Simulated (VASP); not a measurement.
# PrRu2 (P1) in VASP: single point with r2SCAN

Aim: the single point of PrRu2 with r2SCAN.

Everything below comes from runs of VASP 6.6.1. Logs are shortened: lines on timing, memory, paths and dates and some standing lists are left out, and cuts for length are marked.

## (1) The cell of the first run

The typed cell holds 3 atoms: a = 4.623 Å, b = 4.599 Å, c = 4.718 Å, α = 65.05°, β = 60.38°, γ = 62.10°.

## (2) Single point, r2SCAN

POSCAR reads:

```
PrRu2
1.0
   -3.3295773296     -0.0498670499      3.2072442072
    0.1513271513      3.1905031905      3.3087043087
   -3.4520264520      3.2114922115     -0.1723171723
Pr Ru
1 2
Direct
    0.2471110000      0.1739290000      0.8695550000
    0.6409350000      0.5780000000      1.2428970000
    0.8517520000      0.7921380000      1.4686990000
```

INCAR.step1 reads:

```
PREC = Accurate
ENCUT = 800
ISMEAR = -1
SIGMA = 0.15
LREAL = False
LASPH = True
NELM = 200
NBANDS = 28
GGA = PE
ALGO = Normal
EDIFF = 1E-5
LWAVE = True
LCHARG = False
GGA_COMPAT = False
LMAXMIX = 6
```

INCAR.step2 reads:

```
PREC = Accurate
ENCUT = 800
EDIFF = 1E-6
ISMEAR = -1
SIGMA = 0.15
LREAL = False
LASPH = True
NELM = 200
ALGO = Normal
ISIF = 2
LWAVE = False
LCHARG = False
METAGGA = R2SCAN
LMIXTAU = True
NBANDS = 28
ISTART = 1
GGA_COMPAT = False
LMAXMIX = 6
```

KPOINTS reads:

```
Automatic mesh
0
Gamma
  2 2 2
  0.5 0.5 0.5
```

Potentials or basis: VASP PAW PBE potentials, release 64 (Pr, Ru_pv).

Command:

```sh
> cat potpaw_PBE.64/Pr/POTCAR potpaw_PBE.64/Ru_pv/POTCAR > POTCAR
> cp INCAR.step1 INCAR
> mpirun -np 1 vasp_std > vasp.out
> cp INCAR.step2 INCAR
> mpirun -np 1 vasp_std > vasp.out
```

OUTCAR:

```text
PREC = Accurate
   ENCUT = 800
   EDIFF = 1E-6
   ISMEAR = -1
   LREAL = False
   LASPH = True
   NELM = 200
   ISIF = 2
   METAGGA = R2SCAN
   ISTART = 1

 ion  position               nearest neighbor table
   1  0.247  0.174  0.870-   2 2.72   3 2.73   3 2.85   2 2.89   2 2.95   3 3.00
   2  0.641  0.578  0.243-   3 2.42   1 2.72   1 2.89   1 2.95   3 3.02   3 3.10   3 3.10
   3  0.852  0.792  0.469-   2 2.42   1 2.73   1 2.85   1 3.00   2 3.02   2 3.10   2 3.10

  LATTYP: Found a triclinic cell.
 ALAT       =     4.6233091310
 B/A-ratio  =     2.4634211139
 C/A-ratio  =     1.0204889382
 COS(alpha) =     0.0172948270
 COS(beta)  =     0.4942469494
 COS(gamma) =     0.8241311771

  Lattice vectors:

 A1 = (   3.3295773296,   0.0498670499,  -3.2072442072)
 A2 = (   6.6880326881,   6.5515965517,  -6.4853454852)
 A3 = (   3.4520264520,  -3.2114922115,   0.1723171723)

Analysis of symmetry for initial positions (statically):
=====================================================================
 Subroutine PRICEL returns:
 Original cell was already a primitive cell.

 Routine SETGRP: Setting up the symmetry group for a
 triclinic supercell.

 Subroutine GETGRP returns: Found  1 space group operations
 (whereof  1 operations were pure point group operations)
 out of a pool of  2 trial point group operations.

The static configuration has the point symmetry C_1 .

Analysis of symmetry for dynamics (positions and initial velocities):
=====================================================================
 Subroutine PRICEL returns:
 Original cell was already a primitive cell.

 Routine SETGRP: Setting up the symmetry group for a
 triclinic supercell.

 Subroutine GETGRP returns: Found  1 space group operations
 (whereof  1 operations were pure point group operations)
 out of a pool of  2 trial point group operations.

The dynamic configuration has the point symmetry C_1 .

 Subroutine INISYM returns: Found  1 space group operations
 (whereof  1 operations are pure point group operations),
 and found     1 'primitive' translations

----------------------------------------------------------------------------------------

                                     Primitive cell

  volume of cell :      74.6608

  direct lattice vectors                    reciprocal lattice vectors
    -3.329577330 -0.049867050  3.207244207    -0.149685761 -0.152632447  0.154025800
     0.151327151  3.190503190  3.308704309     0.137842733  0.155975255  0.145525577
    -3.452026452  3.211492211 -0.172317172    -0.139266122  0.154055837 -0.142182816

  length of vectors
     4.623309131  4.598884073  4.718035826     0.263488971  0.253981481  0.251682751

  position of ions in fractional coordinates (direct lattice)
     0.247111000  0.173929000  0.869555000
     0.640935000  0.578000000  0.242897000
     0.851752000  0.792138000  0.468699000

  ion indices of the primitive-cell ions
   primitive index   ion index
                 1           1
                 2           2
                 3           3

----------------------------------------------------------------------------------------

 KPOINTS: Automatic mesh

Automatic generation of k-mesh.
 Grid dimensions read from file:
 generate k-points for:    2    2    2

 Generating k-lattice:

  Cartesian coordinates                     Fractional coordinates (reciprocal lattice)
    -0.074842880 -0.076316223  0.077012900     0.500000000  0.000000000  0.000000000
     0.068921366  0.077987627  0.072762789    -0.000000000  0.500000000  0.000000000
    -0.069633061  0.077027919 -0.071091408    -0.000000000  0.000000000  0.500000000

  Length of vectors
     0.131744486  0.126990740  0.125841375

  Shift w.r.t. Gamma in fractional coordinates (k-lattice)
     0.500000000  0.500000000  0.500000000

 Subroutine IBZKPT returns following result:
 ===========================================

 Found      4 irreducible k-points:

 Following reciprocal coordinates:
            Coordinates               Weight
  0.250000  0.250000  0.250000      2.000000
 -0.250000  0.250000  0.250000      2.000000
  0.250000 -0.250000  0.250000      2.000000
 -0.250000 -0.250000  0.250000      2.000000
   k-points           NKPTS =      4   k-points in BZ     NKDIM =      4   number of bands    NBANDS=     28
   number of dos      NEDOS =    301   number of ions     NIONS =      3
   total plane-waves  NPLWV =  96768
   dimension x,y,z NGX =    48 NGY =   42 NGZ =   48
   dimension x,y,z NGXF=    96 NGYF=   84 NGZF=   96
   ions per type =               1   2
   NGX,Y,Z   is equivalent  to a cutoff of  17.26, 15.18, 16.91 a.u.
   NGXF,Y,Z  is equivalent  to a cutoff of  34.52, 30.37, 33.83 a.u.
 SYSTEM =  unknown system
   PREC   = accura    normal or accurate (medium, high low for compatibility)
   ISTART =      1    job   : 0-new  1-cont  2-samecut
   ICHARG =      0    charge: 1-file 2-atom 10-const
   ISPIN  =      1    spin polarized calculation?
   LNONCOLLINEAR =      F non collinear calculations
   LSORBIT =      F    spin-orbit coupling
   LASPH  =      T    aspherical Exc in radial PAW
   ENCUT  =  800.0 eV  58.80 Ry    7.67 a.u.  10.66 10.61 10.88*2*pi/ulx,y,z
   NELM   =    200;   NELMIN=  2; NELMDL=  0     # of ELM steps
   EDIFF  = 0.1E-05   stopping-criterion for ELM
   LREAL  =      F    real-space projection
   EDIFFG = 0.1E-04   stopping-criterion for IOM
   NSW    =      0    number of steps for IOM
   IBRION =     -1    ionic relax: 0-MD 1-quasi-New 2-CG
   NFREE  =      0    steps in history (QN), initial steepest desc. (CG)
   ISIF   =      2    stress and relaxation
   ISYM   =      2    0-nonsym 1-usesym 2-fastsym
   POTIM  = 0.5000    time-step for ionic-motion
   TEBEG  =    0.0;   TEEND  =   0.0 temperature during run
   PSTRESS=    0.0 pullay stress
   NELECT =      41.0000    total number of electrons
   NUPDOWN=      -1.0000    fix difference up-down
   EMIN   =  10.00;   EMAX   =-10.00  energy-range for DOS
   EFERMI =   0.00;   METHOD = LEGACY
   ISMEAR =    -1;   SIGMA  =   0.15  broadening in eV -4-tet -1-fermi 0-gaus
   EFERMI_NEDOS =   21; number of points for ismear=-14 and -15
   IALGO  =     38    algorithm
   IMIX   =      4    mixing-type and parameters
     AMIX     =   0.40;   BMIX     =  1.00
     AMIX_MAG =   1.60;   BMIX_MAG =  1.00
  volume/ion in A,a.u.               =      24.89       167.95
  Fermi-wavevector in a.u.,A,eV,Ry     =   1.340619  2.533402 24.453185  1.797258
  Thomas-Fermi vector in A             =   2.468917
   LORBIT       =      0    0 simple, 1 ext, 2 COOP (PROOUT), +10 PAW based schemes
   METAGGA = R2SCAN    functional components
   LHFCALC =     F    Hartree Fock is set to
   AEXX    =    0.0000 exact exchange contribution
   IVDW    =     0    specifies the selected vdW correction
   LEPSILON=     F    determine dielectric tensor
   LRPA    =     F    only Hartree local field effects (RPA)
 non-spin polarized calculation
  energy-cutoff  :      800.00
  volume of cell :       74.66
 maximum number of plane-waves:      3850
 NGX is ok and might be reduce to    42
   NGX = 21   NGY = 21   NGZ = 21

 number of electron      41.0000000 magnetization

 Free energy of the ion-electron system (eV)
  ---------------------------------------------------
  ext. energy  EPLUGINS =         0.00000000
  ---------------------------------------------------
  free energy    TOTEN  =       -79.73575923 eV

  energy without entropy =      -79.07316195  energy(sigma->0) =      -79.40446059

 E-fermi :   6.1035     XC(G=0): -11.4351

 val. band max:        6.0968551887   @ k =   0.2500  -0.2500   0.2500
 cond. band min:       6.1089129315   @ k =  -0.2500  -0.2500   0.2500
 fundamental gap:      0.0120577427
 Fermi energy:         6.1034952482

 k-point     1 :       0.2500    0.2500    0.2500
  band No.  band energies     occupation
      1     -37.7811      2.00000
      2     -37.3423      2.00000
      3     -37.3244      2.00000
      4     -37.2187      2.00000
      5     -37.2062      2.00000
      6     -37.0372      2.00000
[... 20 lines left out ...]
     27       7.0024      0.00498
     28       7.0846      0.00288

 k-point     2 :      -0.2500    0.2500    0.2500
  band No.  band energies     occupation
      1     -37.7827      2.00000
      2     -37.3480      2.00000
      3     -37.3272      2.00000
      4     -37.2351      2.00000
      5     -37.1979      2.00000
      6     -37.0311      2.00000
[... 20 lines left out ...]
     27       7.2419      0.00101
     28       7.2875      0.00075

 k-point     3 :       0.2500   -0.2500    0.2500
  band No.  band energies     occupation
      1     -37.7827      2.00000
      2     -37.3469      2.00000
      3     -37.3210      2.00000
      4     -37.2314      2.00000
      5     -37.2053      2.00000
      6     -37.0313      2.00000
[... 20 lines left out ...]
     27       7.1568      0.00178
     28       7.2393      0.00103

 k-point     4 :      -0.2500   -0.2500    0.2500
  band No.  band energies     occupation
      1     -37.7829      2.00000
      2     -37.3483      2.00000
      3     -37.3184      2.00000
      4     -37.2304      2.00000
      5     -37.2088      2.00000
      6     -37.0307      2.00000
[... 20 lines left out ...]
     27       7.1691      0.00164
     28       7.2571      0.00091

------------------------ aborting loop because EDIFF is reached ----------------------------------------

  FORCE on cell =-STRESS in cart. coord.  units (eV):
  Direction    XX          YY          ZZ          XY          YZ          ZX
  --------------------------------------------------------------------------------------
  -------------------------------------------------------------------------------------
  Total       -6.6134248     -7.3890956     -6.3013403      0.5570091     -0.2776551      0.9480676
  in kB     -141.9202732   -158.5657221   -135.2231218     11.9530928     -5.9583180     20.3449830
  external PRESSURE =    -145.2363724 kB  Pullay stress =       0.0000000 kB

 VOLUME and BASIS-vectors are now :
 -----------------------------------------------------------------------------
  energy-cutoff  :      800.00
  volume of cell :       74.66
      direct lattice vectors                 reciprocal lattice vectors
    -3.329577330 -0.049867050  3.207244207    -0.149685761 -0.152632447  0.154025800
     0.151327151  3.190503190  3.308704309     0.137842733  0.155975255  0.145525577
    -3.452026452  3.211492211 -0.172317172    -0.139266122  0.154055837 -0.142182816

 POSITION                                       TOTAL-FORCE (eV/Angst)
 -----------------------------------------------------------------------------------
     -3.79818      3.33517      1.21819         0.157754      0.009779      0.164031
     -2.88506      2.59221      3.92621        -0.347919     -0.136369      0.009052
     -4.33406      3.99007      5.27196         0.190165      0.126590     -0.173083
 -----------------------------------------------------------------------------------
    total drift:                                0.000240     -0.000195      0.000052

  FREE ENERGIE OF THE ION-ELECTRON SYSTEM (eV)
  ---------------------------------------------------
  free  energy   TOTEN  =       -79.7357592265 eV

  energy  without entropy=      -79.0731619486  energy(sigma->0) =      -79.40446059
```

It took 3.3 min on 1 thread of Intel Xeon 8481C, shared host; peak memory 0.33 GiB.

What came out:

- Free energy: -79.7358 eV
- Pressure: -14.5 GPa
- Largest force: 0.374 eV/Å
- Band gap on the k mesh: zero (an odd number of electrons rules out a gap without spin polarisation)

Forces on the atoms (eV/Å):
```
Pr   0.158  0.010  0.164
Ru  -0.348 -0.136  0.009
Ru   0.190  0.127 -0.173
```

Caveat: the k points lie up to 0.83 Å⁻¹ apart, too coarse for converged energies and pressures of a metal; the PAW data sets were made with another functional, which shifts forces and pressure a little; spin-orbit coupling is left out, which moves the levels of the heavy elements; semilocal functionals describe open f shells poorly, which spoils levels, moments and volumes. Spin polarisation is off, so any magnetic state and its effect on volume and gap are missing.
